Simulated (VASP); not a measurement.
Here is a VASP 6.6.1 calculation.

INCAR

```
SYSTEM = Cu3SF
PREC = Accurate ; ENCUT = 520
EDIFF = 1E-7 ; ISMEAR = 0
SIGMA = 0.05 ; LREAL = .False.
LASPH = .True. ; NELM = 60
ALGO = Fast ; ISIF = 2
LWAVE = .False. ; LCHARG = .True.
GGA = CA ; LELF = .True.
LVHAR = .True. ; NBANDS = 31
```

File KPOINTS:

```
Automatic mesh
0
Gamma
  4 4 4
  0 0 0
```

The input POSCAR:

```
Cu3SF
1.0
    4.0617201614      0.0000000000      0.0000000000
    0.0000000000      4.0617201614      0.0000000000
    0.0000000000      0.0000000000      4.0617201614
S F Cu
1 1 3
Direct
    0.0000000000      0.0000000000      0.0000000000
    0.5000000000      0.5000000000      0.5000000000
    0.5000000000      0.5000000000      0.0000000000
    0.5000000000      0.0000000000      0.5000000000
    0.0000000000      0.5000000000      0.5000000000
```

Potentials or basis: VASP PAW LDA potentials, release 64 (S, F, Cu).

The run is started by

```sh
$ cat potpaw_LDA.64/S/POTCAR potpaw_LDA.64/F/POTCAR potpaw_LDA.64/Cu/POTCAR > POTCAR
$ mpirun -np 1 vasp_std > vasp.out
```

What does it give for the band gap on the k mesh?

None (metal or under the smearing width).

Predict the pressure.

-4.3 GPa.

Caveat: the k mesh is coarse (spacing up to 0.39 Å⁻¹), so the values aren't converged; the run has no spin polarisation; semilocal functionals often make such compounds metallic where correlation or magnetic order opens a gap, which also shifts bond lengths. With open d or f shells a metallic result of LDA can be an artefact of self-interaction; +U or a hybrid may open a gap.

The LDA single point behind this (5 atoms in its input) took 15 s (wall time) on one MPI rank of Intel Xeon Platinum 8559C (Emerald Rapids). The host was shared, so the time is rough.
